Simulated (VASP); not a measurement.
A convergence study with VASP on CuAu (space group no. 123 when undisturbed): a few settings are varied, all else stays as given below, so the limit is that of these other settings. One atom is moved off its site, so that forces are finite.

```yaml
crystal:
  lattice:
    - [2.81400, 0.00000, 0.00000]
    - [0.00000, 2.81400, 0.00000]
    - [0.00000, 0.00000, 3.68835]
  atoms:
    - { symbol: Cu, position: [0.00000, 0.00000, 0.01356] }
    - { symbol: Au, position: [0.50000, 0.50000, 0.50000] }
```

These are PBEsol GGA, VASP's PBE PAW potentials (set 64) (plane waves; VASP) values and carry that method's errors. The last row used: 300 eV cut-off, 12×12×9 Γ-centred mesh, Fermi-Dirac smearing of 0.10 eV, potentials Cu Au.

```csv
setting,E (eV/atom),pressure (GPa),largest force (eV/Å),irreducible k-points
NBANDS = 11,-3.8157,-2.73,0.263,140
NBANDS = 12,-4.1722,-5.52,0.312,140
NBANDS = 13,-4.1722,-5.47,0.312,140
NBANDS = 14,-4.1722,-5.41,0.312,140
NBANDS = 15,-4.1722,-5.37,0.312,140
NBANDS = 17,-4.1722,-5.36,0.312,140
NBANDS = 21,-4.1722,-5.41,0.312,140
NBANDS = 27,-4.1722,-5.50,0.312,140
NBANDS = 43,-4.1722,-5.48,0.312,140
```

With 11 bands, energy, pressure and force are all far off. From 12 bands on, the energy and the largest force hold to the digits shown, while the pressure wanders between -5.36 and -5.52 GPa without a steady trend, so differences of that size mean nothing here.

VASP warned of too few bands at NBANDS = 11; NBANDS = 12.

Left out are rungs that failed or repeat a setting and relaxations that didn't move; long series are thinned to 24 rows.

The structure is a typed CuAu crystal (space group no. 123). The cell was not relaxed at this level, it is distorted from the ideal structure.
